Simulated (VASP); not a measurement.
Method: PBE GGA, VASP's PBE PAW potentials (set 64) (plane waves; VASP 6.6.1).

Input for VASP

**KPOINTS**
```
Automatic mesh
0
Gamma
6 9 1
0 0 0
```

INCAR:
```
! general
SYSTEM =Ti(100) slab
PREC   =Normal
ENCUT  =400
LREAL  =.FALSE.   ! projection in real space or not
LASPH  =.TRUE.

! electronic loop
EDIFF  =1E-6   ! SCF stop (eV)
NELM   =100
NELMIN =4
ALGO   =Normal   ! blocked Davidson
LMAXMIX=4

! smearing
ISMEAR =1
SIGMA  =0.1

! functional
GGA    =PE   ! PBE

! output
LWAVE  =.FALSE.
LCHARG =.FALSE.
LORBIT =11
LVHAR  =.TRUE.

! other
LDIPOL =.TRUE.
IDIPOL =3
DIPOL  =0.5 0.5 0.5
```

### POSCAR
```
Ti(100) slab
4.6506630
  0.9999999770   0.0000000000   0.0000000000
  0.0000000000   0.6308543885   0.0000000000
  0.0000000000   0.0000000000   6.4857498139
Ti
12
Cart
  0.2499999943   0.3154271943   1.9786441807
  0.7499999828   0.0000000000   1.8021421624
  0.2499999943   0.0000000000   2.5146928232
  0.7499999828   0.3154271943   2.3237677452
  0.2499999943   0.3154271943   3.0615116694
  0.7499999828   0.0000000000   2.8736276479
  0.2499999943   0.0000000000   3.6121221660
  0.7499999828   0.3154271943   3.4242381445
  0.2499999943   0.3154271943   4.1619820687
  0.7499999828   0.0000000000   3.9710569907
  0.2499999943   0.0000000000   4.6836076515
  0.7499999828   0.3154271943   4.5071056332
```

POTCAR, in this order: Ti_sv (PBE.64 set). Program: vasp_std. Read from the step before: WAVECAR.

What VASP printed:

### OSZICAR
```
       N       E                     dE             d eps       ncg     rms          rms(c)
DAV:   1    -0.904951238557E+02   -0.90495E+02   -0.47454E-03  4568   0.536E-01    0.217E-01
DAV:   2    -0.905108896219E+02   -0.15766E-01   -0.10227E-01  4760   0.256E+00    0.844E-01
DAV:   3    -0.904977536235E+02    0.13136E-01   -0.88394E-02  4988   0.208E+00    0.493E-01
DAV:   4    -0.904940198524E+02    0.37338E-02   -0.15360E-02  4856   0.695E-01    0.571E-02
DAV:   5    -0.904941258433E+02   -0.10599E-03   -0.12255E-03  4682   0.150E-01    0.201E-02
DAV:   6    -0.904941344801E+02   -0.86369E-05   -0.14669E-04  4744   0.707E-02    0.107E-02
DAV:   7    -0.904941350216E+02   -0.54152E-06   -0.16332E-05  4576   0.249E-02    0.759E-03
DAV:   8    -0.904941348045E+02    0.21710E-06   -0.20545E-06  2840   0.129E-02
   1 F= -.90494135E+02 E0= -.90489338E+02  d E =-.143917E-01
```

**OUTCAR**
```
------------------------ aborting loop because EDIFF is reached ----------------------------------------
  FORCE on cell =-STRESS in cart. coord.  units (eV):
  Direction    XX          YY          ZZ          XY          YZ          ZX
  --------------------------------------------------------------------------------------
  Total       -3.3879437     -4.1688293     -1.4769257      0.0000000      0.0000000      0.0000000
  in kB      -13.1890298    -16.2289633     -5.7495694      0.0000000      0.0000000      0.0000000
  external PRESSURE =     -11.7225208 kB  Pullay stress =       0.0000000 kB
  volume of cell :      411.56
      direct lattice vectors                 reciprocal lattice vectors
     4.650662893  0.000000000  0.000000000     0.215023110  0.000000000  0.000000000
     0.000000000  2.933891163  0.000000000     0.000000000  0.340844273  0.000000000
     0.000000000  0.000000000 30.163036687     0.000000000  0.000000000  0.033153161
 POSITION                                       TOTAL-FORCE (eV/Angst)
 -----------------------------------------------------------------------------------
      1.16267      1.46695      9.20201         0.000000     -0.000000     -0.003059
      3.48800      0.00000      8.38116         0.000000     -0.000000      0.013267
      1.16267      0.00000     11.69499         0.000000     -0.000000      0.011788
      3.48800      1.46695     10.80706         0.000000     -0.000000      0.015733
      1.16267      1.46695     14.23806        -0.000000     -0.000000     -0.015490
      3.48800      0.00000     13.36427        -0.000000     -0.000000      0.006852
      1.16267      0.00000     16.79876         0.000000     -0.000000     -0.006852
      3.48800      1.46695     15.92498         0.000000     -0.000000      0.015490
      1.16267      1.46695     19.35598         0.000000      0.000000     -0.015733
      3.48800      0.00000     18.46805         0.000000     -0.000000     -0.011788
      1.16267      0.00000     21.78188        -0.000000     -0.000000     -0.013267
      3.48800      1.46695     20.96103         0.000000     -0.000000      0.003059
 -----------------------------------------------------------------------------------
    total drift:                                0.000000      0.000000      0.000000
  FREE ENERGIE OF THE ION-ELECTRON SYSTEM (eV)
  ---------------------------------------------------
  free  energy   TOTEN  =       -90.4941348045 eV

  energy  without entropy=      -90.4797430968  energy(sigma->0) =      -90.48933757

 total charge

# of ion       s       p       d       tot
------------------------------------------
    1        2.249   6.096   1.901  10.246
    2        2.253   6.044   1.922  10.219
    3        2.248   6.123   1.877  10.248
    4        2.250   6.130   1.887  10.267
    5        2.246   6.121   1.878  10.244
    6        2.246   6.121   1.877  10.244
    7        2.246   6.121   1.877  10.244
    8        2.246   6.121   1.878  10.244
    9        2.250   6.130   1.887  10.267
   10        2.248   6.123   1.877  10.248
   11        2.253   6.044   1.922  10.219
   12        2.249   6.096   1.901  10.246
--------------------------------------------------
tot         26.983  73.269  22.685 122.937
```
(Selected blocks of OUTCAR.)

The cell is a thin slab with vacuum, built from Ti (hcp): (100) face.
